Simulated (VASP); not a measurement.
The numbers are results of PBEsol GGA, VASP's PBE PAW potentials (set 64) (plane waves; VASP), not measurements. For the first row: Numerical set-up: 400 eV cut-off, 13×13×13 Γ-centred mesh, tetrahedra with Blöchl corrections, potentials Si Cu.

```csv
system,energy (eV/atom)
Cu3Si (space group I4/mmm),-4.7666
Si (diamond),-5.7459
Cu (fcc),-4.3094
```

The references are the elements' solids at the same level; no temperature or zero-point terms are added. The I4/mmm cell of Cu3Si is a hypothetical ordered structure with four atoms per primitive cell, not the complex η phase that forms in practice.

**Question.** What is the formation energy per atom of Cu$_{3}$Si in this I4/mmm structure?

**Answer.** The references average (1×(-5.7459) + 3×(-4.3094))/4 = -4.6685 eV, so the formation energy is -4.7666 − (-4.6685) = -0.098 eV/atom.
